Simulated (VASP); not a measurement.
# Si (a cell with a defect) in VASP: notebook

The runs below take Si (a cell with a defect) through single point, with PBE.

Program: VASP 6.6.1. These are calculated values, not measurements. Logs are shortened: lines on timing, memory, paths and dates and some standing lists are left out, and cuts for length are marked.

**1. The cell of the first run**

The cell holds a defect, 17 atoms: a = 7.679 Å, b = 7.679 Å, c = 7.679 Å, α = 60.00°, β = 60.00°, γ = 60.00°.

**2. Single point, PBE**

The input, INCAR:

```
  PREC = Accurate
  ENCUT = 400
  EDIFF = 1E-6
  ISMEAR = -1
  SIGMA = 0.05
  LREAL = False
  LASPH = True
  NELM = 120
  ALGO = Normal
  ISIF = 2
  LWAVE = False
  LCHARG = False
  GGA = PE
  NBANDS = 48
  GGA_COMPAT = False
```

The input, KPOINTS:

```
Automatic mesh
0
Gamma
  2 2 2
```

The input, POSCAR:

```
Si
1.0
    0.0000000000      5.4300000000      5.4300000000
    5.4300000000      0.0000000000      5.4300000000
    5.4300000000      5.4300000000      0.0000000000
Si
17
Direct
    0.0759300184     -0.0065377532      0.0443462247
    0.1555156538      0.1924401473      0.1180755064
    0.0718968692      0.0464825046      0.5054696133
    0.1256721915      0.1843646409      0.6774585635
   -0.2322467772      0.6732228361     -0.0469244936
   -0.0610681400      0.6704788214      0.1563720074
    0.0069797422      0.5356906077      0.4891528545
    0.1362799263      0.6702025783      0.6323756906
    0.5406261510      0.0553775322     -0.0115837937
    0.6681952118      0.0743830571      0.1773848987
    0.5004880295      0.0585359116      0.5451104972
    0.6870810313      0.1647053407      0.6186279926
    0.5695764273      0.4767771639      0.0529834254
    0.3850092081      0.7709208103      0.2021546961
    0.4979373849      0.5495580110      0.5662430939
    0.6180847145      0.6791344383      0.6924125230
    0.3112338858      0.4744567219      1.0008655617
```

Potentials or basis: VASP PAW PBE potentials, release 64 (Si).

On the command line:

```sh
cat potpaw_PBE.64/Si/POTCAR > POTCAR
mpirun -np 1 vasp_std > vasp.out
```

OUTCAR:

```text
PREC = Accurate
   ENCUT = 400
   EDIFF = 1E-6
   ISMEAR = -1
   LREAL = False
   LASPH = True
   NELM = 120
   ISIF = 2
   GGA = PE

 ion  position               nearest neighbor table
   1  0.076  0.993  0.044-   2 2.27   4 2.36  10 2.59  14 2.60   6 2.75
   2  0.156  0.192  0.118-   1 2.27   9 2.42   3 2.45  17 2.55  14 2.71
   3  0.072  0.046  0.505-   4 2.33   8 2.40  12 2.42   2 2.45
   4  0.126  0.184  0.677-   7 2.27   3 2.33  11 2.35   1 2.36
   5  0.768  0.673  0.953-  13 2.27   6 2.48  14 2.54   9 2.63   8 2.66  16 2.74
   6  0.939  0.670  0.156-  17 2.44   7 2.45   5 2.48   1 2.75  10 2.77
   7  0.007  0.536  0.489-   4 2.27   6 2.45  16 2.52   8 2.55
   8  0.136  0.670  0.632-  15 2.31   3 2.40   7 2.55   5 2.66  14 2.79  17 3.10
   9  0.541  0.055  0.988-  10 2.21  12 2.32   2 2.42  14 2.44   5 2.63  17 2.82
  10  0.668  0.074  0.177-   9 2.21  11 2.41  13 2.54   1 2.59   6 2.77
  11  0.500  0.059  0.545-  12 2.34   4 2.35  16 2.38  10 2.41
  12  0.687  0.165  0.619-   9 2.32  11 2.34   3 2.42  15 2.47
  13  0.570  0.477  0.053-  17 2.22   5 2.27  16 2.34  14 2.49  10 2.54
  14  0.385  0.771  0.202-   9 2.44  13 2.49   5 2.54   1 2.60   2 2.71  15 2.77   8 2.79
  15  0.498  0.550  0.566-   8 2.31  16 2.36  12 2.47  17 2.76  14 2.77
  16  0.618  0.679  0.692-  13 2.34  15 2.36  11 2.38   7 2.52   5 2.74  17 2.83
  17  0.311  0.474  0.001-  13 2.22   6 2.44   2 2.55  15 2.76   9 2.82  16 2.83   8 3.10

  LATTYP: Found a face centered cubic cell.
 ALAT       =    10.8600000000

  Lattice vectors:

 A1 = (   0.0000000000,   5.4300000000,   5.4300000000)
 A2 = (   5.4300000000,   0.0000000000,   5.4300000000)
 A3 = (   5.4300000000,   5.4300000000,   0.0000000000)

Analysis of symmetry for initial positions (statically):
=====================================================================
 Subroutine PRICEL returns:
 Original cell was already a primitive cell.

 Routine SETGRP: Setting up the symmetry group for a
 face centered cubic supercell.

 Subroutine GETGRP returns: Found  1 space group operations
 (whereof  1 operations were pure point group operations)
 out of a pool of 48 trial point group operations.

The static configuration has the point symmetry C_1 .

Analysis of symmetry for dynamics (positions and initial velocities):
=====================================================================
 Subroutine PRICEL returns:
 Original cell was already a primitive cell.

 Routine SETGRP: Setting up the symmetry group for a
 face centered cubic supercell.

 Subroutine GETGRP returns: Found  1 space group operations
 (whereof  1 operations were pure point group operations)
 out of a pool of 48 trial point group operations.

The dynamic configuration has the point symmetry C_1 .

 Subroutine INISYM returns: Found  1 space group operations
 (whereof  1 operations are pure point group operations),
 and found     1 'primitive' translations

----------------------------------------------------------------------------------------

                                     Primitive cell

  volume of cell :     320.2060

  direct lattice vectors                    reciprocal lattice vectors
     0.000000000  5.430000000  5.430000000    -0.092081031  0.092081031  0.092081031
     5.430000000  0.000000000  5.430000000     0.092081031 -0.092081031  0.092081031
     5.430000000  5.430000000  0.000000000     0.092081031  0.092081031 -0.092081031

  length of vectors
     7.679179644  7.679179644  7.679179644     0.159489025  0.159489025  0.159489025

  position of ions in fractional coordinates (direct lattice)
     0.075930018  0.993462247  0.044346225
     0.155515654  0.192440147  0.118075506
     0.071896869  0.046482505  0.505469613
     0.125672192  0.184364641  0.677458563
     0.767753223  0.673222836  0.953075506
     0.938931860  0.670478821  0.156372007
[... 9 lines left out ...]
     0.618084715  0.679134438  0.692412523
     0.311233886  0.474456722  0.000865562

  ion indices of the primitive-cell ions
   primitive index   ion index
                 1           1
                 2           2
                 3           3
                 4           4
                 5           5
                 6           6
[... 9 lines left out ...]
                16          16
                17          17

----------------------------------------------------------------------------------------

 KPOINTS: Automatic mesh

Automatic generation of k-mesh.
 Grid dimensions read from file:
 generate k-points for:    2    2    2

 Generating k-lattice:

  Cartesian coordinates                     Fractional coordinates (reciprocal lattice)
    -0.046040516  0.046040516  0.046040516     0.500000000  0.000000000  0.000000000
     0.046040516 -0.046040516  0.046040516     0.000000000  0.500000000  0.000000000
     0.046040516  0.046040516 -0.046040516     0.000000000  0.000000000  0.500000000

  Length of vectors
     0.079744512  0.079744512  0.079744512

  Shift w.r.t. Gamma in fractional coordinates (k-lattice)
     0.000000000  0.000000000  0.000000000

 Subroutine IBZKPT returns following result:
 ===========================================

 Found      8 irreducible k-points:

 Following reciprocal coordinates:
            Coordinates               Weight
  0.000000  0.000000  0.000000      1.000000
  0.500000  0.000000  0.000000      1.000000
  0.000000  0.500000  0.000000      1.000000
  0.000000  0.000000  0.500000      1.000000
  0.500000  0.500000  0.500000      1.000000
  0.500000  0.500000  0.000000      1.000000
  0.000000  0.500000  0.500000      1.000000
  0.500000  0.000000  0.500000      1.000000
   k-points           NKPTS =      8   k-points in BZ     NKDIM =      8   number of bands    NBANDS=     48
   number of dos      NEDOS =    301   number of ions     NIONS =     17
   total plane-waves  NPLWV = 125000
   dimension x,y,z NGX =    50 NGY =   50 NGZ =   50
   dimension x,y,z NGXF=   100 NGYF=  100 NGZF=  100
   ions per type =              17
   NGX,Y,Z   is equivalent  to a cutoff of  10.82, 10.82, 10.82 a.u.
   NGXF,Y,Z  is equivalent  to a cutoff of  21.65, 21.65, 21.65 a.u.
 SYSTEM =  unknown system
   PREC   = accura    normal or accurate (medium, high low for compatibility)
   ISTART =      0    job   : 0-new  1-cont  2-samecut
   ICHARG =      2    charge: 1-file 2-atom 10-const
   ISPIN  =      1    spin polarized calculation?
   LNONCOLLINEAR =      F non collinear calculations
   LSORBIT =      F    spin-orbit coupling
   LASPH  =      T    aspherical Exc in radial PAW
   ENCUT  =  400.0 eV  29.40 Ry    5.42 a.u.  12.52 12.52 12.52*2*pi/ulx,y,z
   NELM   =    120;   NELMIN=  2; NELMDL= -5     # of ELM steps
   EDIFF  = 0.1E-05   stopping-criterion for ELM
   LREAL  =      F    real-space projection
   EDIFFG = 0.1E-04   stopping-criterion for IOM
   NSW    =      0    number of steps for IOM
   IBRION =     -1    ionic relax: 0-MD 1-quasi-New 2-CG
   NFREE  =      0    steps in history (QN), initial steepest desc. (CG)
   ISIF   =      2    stress and relaxation
   ISYM   =      2    0-nonsym 1-usesym 2-fastsym
   POTIM  = 0.5000    time-step for ionic-motion
   TEBEG  =    0.0;   TEEND  =   0.0 temperature during run
   PSTRESS=    0.0 pullay stress
   NELECT =      68.0000    total number of electrons
   NUPDOWN=      -1.0000    fix difference up-down
   EMIN   =  10.00;   EMAX   =-10.00  energy-range for DOS
   EFERMI =   0.00;   METHOD = LEGACY
   ISMEAR =    -1;   SIGMA  =   0.05  broadening in eV -4-tet -1-fermi 0-gaus
   EFERMI_NEDOS =   21; number of points for ismear=-14 and -15
   IALGO  =     38    algorithm
   IMIX   =      4    mixing-type and parameters
     AMIX     =   0.40;   BMIX     =  1.00
     AMIX_MAG =   1.60;   BMIX_MAG =  1.00
  volume/ion in A,a.u.               =      18.84       127.11
  Fermi-wavevector in a.u.,A,eV,Ry     =   0.976715  1.845724 12.979587  0.953973
  Thomas-Fermi vector in A             =   2.107356
   LORBIT       =      0    0 simple, 1 ext, 2 COOP (PROOUT), +10 PAW based schemes
   GGA     = PE    functional components
   LHFCALC =     F    Hartree Fock is set to
   AEXX    =    0.0000 exact exchange contribution
   IVDW    =     0    specifies the selected vdW correction
   LEPSILON=     F    determine dielectric tensor
   LRPA    =     F    only Hartree local field effects (RPA)
 non-spin polarized calculation
  energy-cutoff  :      400.00
  volume of cell :      320.21
 maximum number of plane-waves:      5817
   NGX = 25   NGY = 25   NGZ = 25

 number of electron      67.9999999 magnetization

 Free energy of the ion-electron system (eV)
  ---------------------------------------------------
  ext. energy  EPLUGINS =         0.00000000
  ---------------------------------------------------
  free energy    TOTEN  =       -84.72790839 eV

  energy without entropy =      -84.68934508  energy(sigma->0) =      -84.70862673

 E-fermi :   6.5910     XC(G=0):  -9.8047

 val. band max:        6.5734070240   @ k =   0.0000   0.5000   0.5000
 cond. band min:       6.7180267837   @ k =   0.0000   0.0000   0.0000
 fundamental gap:      0.1446197597
 Fermi energy:         6.5910469134

 k-point     1 :       0.0000    0.0000    0.0000
  band No.  band energies     occupation
      1      -6.0868      2.00000
      2      -3.8443      2.00000
      3      -3.6364      2.00000
      4      -3.0983      2.00000
      5      -2.9713      2.00000
      6      -2.8271      2.00000
[... 38 lines left out ...]
     45       8.6780      0.00000
     46       8.8481      0.00000

 k-point     2 :       0.5000    0.0000    0.0000
  band No.  band energies     occupation
      1      -5.6198      2.00000
      2      -4.8113      2.00000
      3      -3.6188      2.00000
      4      -3.3658      2.00000
      5      -3.1520      2.00000
      6      -2.9102      2.00000
[... 286 lines left out ...]
 k-point     8 :       0.5000    0.0000    0.5000
  band No.  band energies     occupation
      1      -5.4694      2.00000
      2      -4.4650      2.00000
      3      -4.1029      2.00000
      4      -3.8196      2.00000
      5      -3.7571      2.00000
      6      -3.4214      2.00000
[... 38 lines left out ...]
     45       9.7895      0.00000
     46      10.1487      0.00000
 [bands above 46 left out]

------------------------ aborting loop because EDIFF is reached ----------------------------------------

  FORCE on cell =-STRESS in cart. coord.  units (eV):
  Direction    XX          YY          ZZ          XY          YZ          ZX
  --------------------------------------------------------------------------------------
  -------------------------------------------------------------------------------------
  Total       -0.6739611      1.9245914      2.8975275      3.1066968      3.5295175      2.6520196
  in kB       -3.3722202      9.6298525     14.4980188     15.5446149     17.6602333     13.2695997
  external PRESSURE =       6.9185504 kB  Pullay stress =       0.0000000 kB

 VOLUME and BASIS-vectors are now :
 -----------------------------------------------------------------------------
  energy-cutoff  :      400.00
  volume of cell :      320.21
      direct lattice vectors                 reciprocal lattice vectors
     0.000000000  5.430000000  5.430000000    -0.092081031  0.092081031  0.092081031
     5.430000000  0.000000000  5.430000000     0.092081031 -0.092081031  0.092081031
     5.430000000  5.430000000  0.000000000     0.092081031  0.092081031 -0.092081031

 POSITION                                       TOTAL-FORCE (eV/Angst)
 -----------------------------------------------------------------------------------
      5.63530      0.65310      5.80680        -0.341077     -0.802976     -1.388051
      1.68610      1.48560      1.88940         1.363681      0.614611      0.623959
      2.99710      3.13510      0.64280        -0.366938     -0.857949     -0.913377
      4.67970      4.36100      1.68350        -0.813143      0.656427     -0.074311
      8.83080      9.34410      7.82450        -0.182132      1.219444      1.525305
      4.48980      5.94750      8.73910         0.095104      0.232898      0.479246
[... 9 lines left out ...]
      7.44750      7.11600      7.04390        -0.806177     -0.068304      1.007867
      2.58100      1.69470      4.26630        -0.275599     -1.838497     -1.162719
 -----------------------------------------------------------------------------------
    total drift:                                0.000004      0.000083      0.000022

  FREE ENERGIE OF THE ION-ELECTRON SYSTEM (eV)
  ---------------------------------------------------
  free  energy   TOTEN  =       -84.7279083862 eV

  energy  without entropy=      -84.6893450751  energy(sigma->0) =      -84.70862673
```

Wall time 2.2 min (1 thread of Intel Xeon (Emerald Rapids), shared host); peak memory 0.34 GiB.

What came out:

* Free energy: -84.7279 eV
* Pressure: 0.7 GPa
* Largest force: 2.367 eV/Å
* Band gap on the k mesh: zero (filled and empty bands overlap)

Forces in eV/Å, atoms in the order of the input:
```
Si  -0.341 -0.803 -1.388
Si   1.364  0.615  0.624
Si  -0.367 -0.858 -0.913
Si  -0.813  0.656 -0.074
Si  -0.182  1.219  1.525
Si   0.095  0.233  0.479
Si   1.759 -0.646  0.477
Si   0.241 -1.150 -0.816
Si  -0.579 -0.816 -0.679
Si   0.741  1.821  1.318
Si  -0.756  0.100  0.067
Si   0.358 -0.438  0.641
Si   0.151  1.520 -0.145
Si   0.069  0.059 -0.645
Si  -0.657  0.395 -0.315
Si  -0.806 -0.068  1.008
Si  -0.276 -1.838 -1.163
```

Stress tensor (GPa, compression positive):
```
-0.34  1.55  1.33
 1.55  0.96  1.77
 1.33  1.77  1.45
```

Levels at points of the mesh, in eV from the Fermi level:
| k point | band 31 | band 32 | band 33 | band 34 | band 35 | band 36 | band 37 | band 38 |
| --- | --- | --- | --- | --- | --- | --- | --- | --- |
| (0.00, 0.00, 0.00) | -0.92 | -0.73 | -0.62 | -0.38 | 0.13 | 0.21 | 0.72 | 0.76 |
| (0.50, 0.00, 0.00) | -1.04 | -0.87 | -0.43 | -0.31 | 0.19 | 0.53 | 1.08 | 1.09 |
| (0.00, 0.50, 0.00) | -0.92 | -0.81 | -0.43 | -0.30 | -0.02 | 0.15 | 0.61 | 1.13 |
| (0.00, 0.00, 0.50) | -0.91 | -0.79 | -0.57 | -0.07 | 0.38 | 0.56 | 0.76 | 1.08 |
| (0.50, 0.50, 0.50) | -0.99 | -0.75 | -0.52 | -0.09 | 0.26 | 0.56 | 0.96 | 1.11 |
| (0.50, 0.50, 0.00) | -1.07 | -0.85 | -0.76 | -0.27 | 0.25 | 1.08 | 1.14 | 1.46 |
| (0.00, 0.50, 0.50) | -1.23 | -0.93 | -0.38 | -0.02 | 0.61 | 0.86 | 1.31 | 1.36 |
| (0.50, 0.00, 0.50) | -1.21 | -0.95 | -0.52 | -0.36 | 0.33 | 0.85 | 1.28 | 1.33 |

Caveat: the k points lie up to 0.50 Å⁻¹ apart; the atoms stand as in a frame of molecular dynamics.

(Part 1 of 3 ends here.)

The gap in the log of VASP goes by the Fermi energy; the results here count the filled bands.